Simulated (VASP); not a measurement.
```
SnO2
1.0
    4.72884     0.00000     0.00000
    0.00000     4.72884     0.00000
    0.00000     0.00000     3.19616
Sn O
2 4
Direct
  0.00000   0.00000   0.00000
  0.50000   0.50000   0.50000
  0.30598   0.30598   0.00000
  0.80598   0.19402   0.50000
  0.19402   0.80598   0.50000
  0.69402   0.69402   0.00000
```

All values below come from LDA (Ceperley-Alder, Perdew-Zunger), VASP's LDA PAW potentials (set 64) (plane waves; VASP). Numerical set-up: 600 eV cut-off, 8×8×10 Γ-centred mesh, Gaussian smearing of 0.050 eV, potentials Sn_d O.

Unless said otherwise, spin-orbit coupling is left out, though it shifts the bands of the heavy elements here.

Each row applies one change to this cell, which was relaxed at other settings and keeps the small stress of the first row; at a fixed cut-off the stress holds a Pulay part, so it need not integrate to ΔE exactly. Stress is in GPa, positive when the cell is compressed; gaps are those on the k-mesh, and 0.00 means metallic.

```json
[
 {"change": "none", "ΔE (meV/atom)": "0.0", "σxx": "-0.17", "σyy": "-0.17", "σzz": "-0.14", "largest shear component, with its sign (GPa)": "0.00", "largest force (eV/Å)": "0.010", "gap (eV)": "1.14"},
 {"change": "shear strain γ_xy = +0.5 % with the ions relaxed", "ΔE (meV/atom)": "0.2", "σxx": "-0.16", "σyy": "-0.16", "σzz": "-0.11", "largest shear component, with its sign (GPa)": "-1.02", "largest force (eV/Å)": "0.004", "gap (eV)": "1.14"},
 {"change": "shear strain γ_xy = -0.5 % with the ions relaxed", "ΔE (meV/atom)": "0.2", "σxx": "-0.16", "σyy": "-0.16", "σzz": "-0.11", "largest shear component, with its sign (GPa)": "1.02", "largest force (eV/Å)": "0.004", "gap (eV)": "1.14"},
 {"change": "shear strain γ_xy = +1.0 % with the ions relaxed", "ΔE (meV/atom)": "0.8", "σxx": "-0.14", "σyy": "-0.14", "σzz": "-0.10", "largest shear component, with its sign (GPa)": "-2.03", "largest force (eV/Å)": "0.004", "gap (eV)": "1.14"},
 {"change": "shear strain γ_xy = -1.0 % with the ions relaxed", "ΔE (meV/atom)": "0.8", "σxx": "-0.14", "σyy": "-0.14", "σzz": "-0.10", "largest shear component, with its sign (GPa)": "2.03", "largest force (eV/Å)": "0.004", "gap (eV)": "1.14"},
 {"change": "shear strain γ_xy = +1.5 % with the ions relaxed", "ΔE (meV/atom)": "1.7", "σxx": "-0.11", "σyy": "-0.11", "σzz": "-0.06", "largest shear component, with its sign (GPa)": "-3.05", "largest force (eV/Å)": "0.004", "gap (eV)": "1.14"},
 {"change": "shear strain γ_xy = -1.5 % with the ions relaxed", "ΔE (meV/atom)": "1.7", "σxx": "-0.11", "σyy": "-0.11", "σzz": "-0.06", "largest shear component, with its sign (GPa)": "3.05", "largest force (eV/Å)": "0.004", "gap (eV)": "1.14"},
 {"change": "shear strain γ_xy = +2.0 % with the ions relaxed", "ΔE (meV/atom)": "3.0", "σxx": "-0.06", "σyy": "-0.06", "σzz": "-0.02", "largest shear component, with its sign (GPa)": "-4.07", "largest force (eV/Å)": "0.002", "gap (eV)": "1.14"},
 {"change": "shear strain γ_xy = -2.0 % with the ions relaxed", "ΔE (meV/atom)": "3.0", "σxx": "-0.06", "σyy": "-0.06", "σzz": "-0.02", "largest shear component, with its sign (GPa)": "4.07", "largest force (eV/Å)": "0.002", "gap (eV)": "1.14"},
 {"change": "shear strain γ_xy = +2.5 % with the ions relaxed", "ΔE (meV/atom)": "4.7", "σxx": "0.00", "σyy": "0.00", "σzz": "0.04", "largest shear component, with its sign (GPa)": "-5.09", "largest force (eV/Å)": "0.002", "gap (eV)": "1.14"},
 {"change": "shear strain γ_xy = -2.5 % with the ions relaxed", "ΔE (meV/atom)": "4.7", "σxx": "0.00", "σyy": "0.00", "σzz": "0.04", "largest shear component, with its sign (GPa)": "5.09", "largest force (eV/Å)": "0.002", "gap (eV)": "1.14"},
 {"change": "shear strain γ_xy = +3.0 % with the ions relaxed", "ΔE (meV/atom)": "6.8", "σxx": "0.08", "σyy": "0.08", "σzz": "0.11", "largest shear component, with its sign (GPa)": "-6.10", "largest force (eV/Å)": "0.001", "gap (eV)": "1.14"},
 {"change": "shear strain γ_xy = -3.0 % with the ions relaxed", "ΔE (meV/atom)": "6.8", "σxx": "0.08", "σyy": "0.08", "σzz": "0.11", "largest shear component, with its sign (GPa)": "6.10", "largest force (eV/Å)": "0.001", "gap (eV)": "1.14"}
]
```

Failed runs are left out, and for metals the shear rows, which the mesh's noise covers.

The compound is SnO2 in the rutile structure.
